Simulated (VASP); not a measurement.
Method: LDA (Ceperley-Alder, Perdew-Zunger), VASP's LDA PAW potentials (set 64) (plane waves; VASP 6.6.1).

The input files of a VASP run:

POSCAR:
```
IrO2
1
    4.4074835900     0.0000000000     0.0000000000
    0.0000000000     4.4074835900     0.0000000000
    0.0000000000     0.0000000000     3.1159634110
Ir O
2 4
Direct
  0.0000000000   0.0000000000   0.0000000000
  0.5000000000   0.5000000000   0.5000000000
  0.3089411370   0.3089411370   0.0000000000
  0.8089411370   0.1910588630   0.5000000000
  0.1910588630   0.8089411370   0.5000000000
  0.6910588630   0.6910588630   0.0000000000
```

### KPOINTS
```
Automatic mesh
0
Gamma
7 7 10
0 0 0
```

INCAR:
```
SYSTEM = IrO2
PREC = Accurate; ENCUT = 520; LREAL = .FALSE.
LASPH = .TRUE.
EDIFF = 1E-7; NELM = 100; ALGO = Normal
LMAXMIX = 6
ISMEAR = 1; SIGMA = 0.1
IBRION = 2; NSW = 30; ISIF = 4
EDIFFG = -0.01
LWAVE = .FALSE.; LCHARG = .FALSE.
```

POTCAR, in this order: Ir O (LDA.64 set). Program: vasp_std.

Unless said otherwise, spin-orbit coupling is left out, though it shifts the bands of the heavy elements here.

Predict the energy per atom (σ→0), band gap (on the k-mesh).

```json
{
  "energy per atom (σ→0)": "-8125 meV/atom",
  "band gap (on the k-mesh)": "none (metal, semimetal or under 0.01 eV)"
}
```

### OSZICAR
```
...
       N       E                     dE             d eps       ncg     rms          rms(c)
DAV:   1    -0.487492289329E+02   -0.11821E-02   -0.39150E-01  3002   0.488E+00    0.259E-01
DAV:   2    -0.487492219900E+02    0.69429E-05   -0.84867E-03  4124   0.855E-01    0.175E-01
DAV:   3    -0.487490148170E+02    0.20717E-03   -0.24284E-04  3937   0.121E-01    0.903E-02
DAV:   4    -0.487489682161E+02    0.46601E-04   -0.77227E-05  3947   0.664E-02    0.187E-02
DAV:   5    -0.487489680800E+02    0.13607E-06   -0.56171E-06  3765   0.219E-02    0.627E-03
DAV:   6    -0.487489680789E+02    0.11173E-08   -0.16997E-07  1987   0.394E-03
   4 F= -.48748968E+02 E0= -.48749028E+02  d E =-.921268E-03
```

The compound is IrO2 in the rutile structure. This cell is one point of a volume scan, at 0.97 of the reference volume. Symmetry was kept, so distortions that lower it aren't found.
